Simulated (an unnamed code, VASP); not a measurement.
# W2C: VASP beside the unnamed code, part 2 of 2

One calculation is typed for both programs; each brings its own data sets. How far apart do they land? The cell is taken from a series of runs on this material, whose earlier steps may have relaxed, scaled, displaced or heated it; both programs get it as it stands.

VASP 6.6.1 and the unnamed code.

So far: Starting point; VASP: zone-centre phonons, PBE.

### 3. The unnamed code: zone-centre phonons, PBE

Level of this step: the unnamed code beside VASP: Kohn-Sham DFT, plane waves, PBE (unnamed code).

The unnamed code runs on its PAW soft_1 files.

The same cell, functional, mesh and smearing now go to the unnamed code, which takes its cutoff from its data sets.

input.yaml

```yaml
crystal:
  lattice:
    - [2.8739283236, 0.0, 0.0]
    - [-1.4369641618, 2.5386728357, 0.0]
    - [0.0, 0.0, 28.6]
  atoms:
    - { symbol: C, position: [0.0, 0.0, 0.3496503497] }
    - { symbol: W, position: [0.3291736626, 0.6583473252, 0.3950718995] }
    - { symbol: W, position: [0.6708263374, 0.3416526748, 0.3042287999] }
  periodic: [true, true, false]
kpoints:
  mp_grid: { grid: [18, 18, 1] }
hamiltonian:
  xc: pbe
  pseudopotentials: { kind: paw, paw: { folder: soft_1 } }
scf:
  occupations: { method: methfessel_paxton, width: 0.2 }
output:
  eigenvalues: true
phonons:
  method: dfpt
```

On the command line:

```bash
> dft run input.yaml --threads 4 --pin off --max-ram 16384MiB --backend cpu --events-out ev --progress --plain --runs-dir out
```

Numbers of over 12 decimals in the logs are rounded to 6 here.

Output:

```text
Warning: crystal.symmetry: narrowed to the stabiliser of the run's FFT grids — unitary ops 4 → 2. A phonons.method: dfpt run fills in the rows of the dynamical matrix that it does not solve by its symmetry operations, which is exact only for operations that map its FFT grids onto themselves: filled in by any other, the frequencies could depend on the order in which like atoms are typed, or, by more than the grids' own error, on where the crystal sits among the grids' points. Excluded: 2 operations. The run can therefore solve more perturbations, solve them on more k-points, or both, and cost more. [rest of the remark cut]
Engine: dft, aarch64-unknown-linux-gnu
Pseudopotentials: kind: paw
Pseudopotential: C, paw, valence charge 4, recommended cutoff 420 eV (normal), soft_1/C.paw
Pseudopotential: W, paw, valence charge 14, recommended cutoff 420 eV (normal), soft_1/W.paw
Functional definition: PBE
  parameter kappa = 0.804
  parameter beta = 0.066725
  exchange = pbe_x(kappa = kappa, mu = beta*pi^2/3)
  correlation = pbe_c(beta = beta)
Crystal: 3 atoms, lattice volume = 208.665 Å³
Basis set: ecut = 420 eV, 4055 PW (Γ), exchange–correlation on 40×40×384 points (8 copies of the dense FFT grid, shifted against one another)
Bands: 20, of which v1, the nominal top of the filled ones, is band 16 counted from 1 (15 counted from 0)
Symmetry: 4 space group operations
k-points: 91 of 324 (irreducible under 2 space group operations, time reversal used)
Non-local potential: C, projectors of the file, l = 0: 2, l = 1: 2, l = 2: 1
Non-local potential: W, projectors of the file, l = 0: 3, l = 1: 2, l = 2: 2, l = 3: 1
PAW form: soft (Blöchl's): semilocal exchange-correlation on the pseudo side does not see the compensation charge
PAW one-centre angular grid: C, 110 points (default); XC on 64 Gauss nodes
PAW one-centre angular grid: W, 590 points (default); XC on 64 Gauss nodes
Initial density: superposition of atomic densities (neutral atoms: chi_scale 0, normalization atom)
Initial wavefunctions: pseudopotential atomic-orbital guess
Functional: x = pbe(κ = 0.804, μ = 0.219515), c = pbe(β = 0.066725)
SCF iter   1: F=—  HF=-21022.460615 eV  |F-HF|=—  |Δ(HF+E_count)|=         —  Δρ=5.35e-2  dr2=1.37e1  ethr=3.10e-3  ⟨swp⟩=11.7  Hψ=32860  notcnv=0
automatic band count: the SCF goes on with 24 bands, as 20 were too few: they end inside the smearing window of the response
preconditioner: auto → LDOS  [metal: Δε(μ)=0.018 eV  Ē_g=9.373 eV  σ=0.200 eV  W_gap=0.07  n_scr=18 (ndim 8)  ℏωp=10.3 eV  f_vac=0.739  D(μ)=1.71/eV (n_scr^D=10)  β→1.0]
SCF iter   2: F=—  HF=-21023.430710 eV  |F-HF|=—  |Δ(HF+E_count)|=   9.70e-1  S|Δr|=    0.00e0  Δρ=6.26e-2  dr2=1.93e1  ethr=3.10e-3  ⟨swp⟩=5.7  Hψ=7782  notcnv=0  defer=255
SCF iter   3: F=—  HF=-21019.739625 eV  |F-HF|=—  |Δ(HF+E_count)|=    3.69e0  S|Δr|=    0.00e0  Δρ=1.05e-2  dr2=2.46e-1  ethr=3.10e-3  ⟨swp⟩=4.2  Hψ=6488  notcnv=0  defer=196
SCF iter   4: F=—  HF=-21019.704439 eV  |F-HF|=—  |Δ(HF+E_count)|=   3.52e-2  S|Δr|=    0.00e0  Δρ=1.83e-3  dr2=7.20e-3  ethr=7.68e-4  ⟨swp⟩=3.3  Hψ=5016  notcnv=0  defer=233
SCF iter   5: F=—  HF=-21019.705744 eV  |F-HF|=—  |Δ(HF+E_count)|=   1.30e-3  S|Δr|=    0.00e0  Δρ=4.82e-4  dr2=6.38e-4  ethr=2.25e-5  ⟨swp⟩=4.2  Hψ=4797  notcnv=0  defer=233
SCF iter   6: F=—  HF=-21019.705846 eV  |F-HF|=—  |Δ(HF+E_count)|=   1.02e-4  S|Δr|=    0.00e0  Δρ=1.82e-4  dr2=4.49e-5  ethr=1.99e-6  ⟨swp⟩=3.9  Hψ=4030  notcnv=0  defer=233
SCF iter   7: F=—  HF=-21019.705904 eV  |F-HF|=—  |Δ(HF+E_count)|=   5.81e-5  S|Δr|=    0.00e0  Δρ=3.11e-5  dr2=1.88e-6  ethr=1.40e-7  ⟨swp⟩=3.9  Hψ=4509  notcnv=0  defer=233
SCF iter   8: F=—  HF=-21019.706029 eV  |F-HF|=—  |Δ(HF+E_count)|=   1.26e-4  S|Δr|=    0.00e0  Δρ=6.58e-6  dr2=5.76e-8  ethr=5.89e-9  ⟨swp⟩=4.0  Hψ=4719  notcnv=0  defer=235
SCF iter   9: F=—  HF=-21019.706030 eV  |F-HF|=—  |Δ(HF+E_count)|=   1.73e-7  S|Δr|=    0.00e0  Δρ=8.95e-7  dr2=1.20e-9  ethr=1.80e-10  ⟨swp⟩=3.9  Hψ=4549  notcnv=0  defer=235
SCF iter  10: F=—  HF=-21019.706030 eV  |F-HF|=—  |Δ(HF+E_count)|=   1.16e-8  S|Δr|=    0.00e0  Δρ=1.70e-7  dr2=6.95e-11  ethr=3.76e-12  ⟨swp⟩=4.3  Hψ=4991  notcnv=0  defer=235
SCF iter  11: F=-21019.706030 eV  HF=-21019.706030 eV  |F-HF|=1.09e-11  |Δ(HF+E_count)|=  7.46e-10  S|Δr|=    0.00e0  Δρ=4.87e-8  dr2=3.75e-12  ethr=1.00e-12  ⟨swp⟩=26.0  Hψ=22931  notcnv=0
SCF 1 converged in 11 iterations: F = -21019.706030 eV  dr2 = 3.75e-12
  greatest PAW one-centre occupation: 0.999 electrons in one spin orbital (limit 2), on the W atom at site 2 (counted from 0), in its partial waves of l = 0
DFPT response loops at Γ: preconditioner auto → none (partly filled bands, converged f_vac=0.744); β = 0.50; Broyden in place of MSR1
SCF converged after 11 iterations
Stability not checked: this state was not tested for a lower state beside it, because cold or Methfessel-Paxton smearing, or corrected tetrahedra, fill the levels in a way that the test cannot read (fill_not_monotonic; see scf.lower_state_search)
Free energy (F): -21019.706030 eV
Harris-Foulkes:  -21019.706030 eV  (|F-HF|=1.09e-11)
Internal energy: -21019.707015 eV  (E = F + TS)
E sigma→0 (E₀):  -21019.706276 eV
Entropy (-TS):   0.000986 eV (0.329 meV/atom)
Fermi energy:    -5.225892 eV
--- Per-component energies (eV) ---
  E_band       = -999.743143
  E_kinetic    = 927.318095
  E_local      = -73018.559961  (includes V_loc(G=0)·N_el)
  E_nonlocal   = -26.943509
  E_hartree    = 35983.734747
  E_xc         = -579.935057
  E_vxc        = -517.380646  (∫ρ·V_xc dr)
  E_paw        = -17255.159291  (= ΣΔE_a)
  E_vpaw       = -331.646825  (= ΣTr[D̂ρ^β])
  E_aug_tail   = 0.000308  (compensation charges beyond the density's cutoff)
  E_ewald      = 32949.837652
  E_smearing   = 0.000986  (= −TS)
  E_closure    = 0.000000  (closes the sum)
  Σ components = -21019.706030   (vs F -21019.706030, Δ=0.00e0)
--- Band table (eV; the first three rows and the last of 91) ---
  k-point 0: bands = [... 12 lower, -8.7097, -6.2970, -6.1951, -6.1244, -5.8561, -4.1378, -4.1017, -3.8261, ... 4 higher]
  k-point 1: bands = [... 12 lower, -8.6450, -6.4660, -6.2520, -6.0640, -5.7609, -4.3752, -4.2059, -3.7787, ... 4 higher]
  k-point 2: bands = [... 12 lower, -8.4896, -6.8375, -6.5115, -5.9117, -5.4817, -4.5693, -4.3427, -3.7211, ... 4 higher]
  k-point 90: bands = [... 12 lower, -7.7521, -6.9437, -6.5504, -5.7040, -4.2179, -3.3369, -2.3008, -1.1685, ... 4 higher]
  ° read free of the cell's end (the report's vacuum.weakly_bound_levels)
--- Phonons (Γ-DFPT): 9 representative perturbations + reference, on 91 of 324 k-points (Σ response iterations 46) ---
  ASR residual: 3.072e-5 → 0.000e0 eV/Å²; symmetrization residual: 9.161e-6 eV/Å²
  The last average, over the group as it would stand without the narrowing to the FFT grids, took up to 5.391e-7 eV/Å² of the zone centre's force constants
  ASR residual per site (eV/Å²): 3.07e-5 1.04e-5 1.01e-5
  Γ frequencies (cm⁻¹): 0.00 0.00 0.00 87.81 88.24 138.94 588.07 595.43 703.88
  non-analytic LO–TO correction: not included (Born effective charges unavailable; polar crystals: no LO–TO splitting at Γ)
```

Elapsed: 1.8 min, on 4 threads of Arm Neoverse V2, shared host; peak memory 1.4 GiB.

### 4. Differences

Known differences besides the potentials themselves: the unnamed code cuts the interaction across the vacuum, VASP repeats the sheet without a dipole correction; the data sets hold 32 valence electrons in the unnamed code (on its PAW soft_1 files) and 16 in VASP; the cutoff is 420 eV in the unnamed code and 600 eV in VASP. Total energies have different zeros and are not compared.

The two programs side by side:

```csv
quantity,unnamed code,VASP,difference
optical mode 1 (cm⁻¹),87.8,90.1,-2.55 %
optical mode 2 (cm⁻¹),88.2,90.2,-2.13 %
optical mode 3 (cm⁻¹),138.9,141.3,-1.69 %
optical mode 4 (cm⁻¹),588.1,598.7,-1.77 %
optical mode 5 (cm⁻¹),595.4,607.0,-1.90 %
optical mode 6 (cm⁻¹),703.9,717.4,-1.88 %
```

Modes are paired by rising frequency, not by their patterns, so a pair may set unlike modes beside each other; they are those without the splitting of longitudinal modes. Where the cell holds vacuum, a pressure given here is an average over it and none of the material.

### 5. What came out

```json
{
  "r.m.s. difference of the optical zone-centre modes, each program's sorted by frequency (zone-centre phonons, PBE)": "8.6 cm⁻¹",
  "difference in optical mode 1 (zone-centre phonons, PBE)": "-2.6 %"
}
```

The r.m.s. difference of the optical zone-centre modes, each program's sorted by frequency is 8.6 cm⁻¹ (zone-centre phonons, PBE). The data sets hold unlike numbers of valence electrons (32 in the unnamed code and 16 in VASP), so part of the differences may come from the potentials. Among the rows given in per cent, the largest difference of the zone-centre phonons, PBE pair is in optical mode 1, -2.6 %. How closely two codes agree says nothing of how well the functional describes the real material.

[Lines on the potential files, build, host, timing and source positions are cut from VASP's logs without a mark.]

[Logs are printed without paths, hosts, clocks, repeated set-up lines and the standing remarks that a program may print on its own settings, such as how far it seeks lower states.]

[Hosts, paths, dates, database ids (printed as entryN), source tags and the programs' standing remarks are cut or masked in the printed files.]

[VASP runs that did not converge can be left out without a line of their own.]
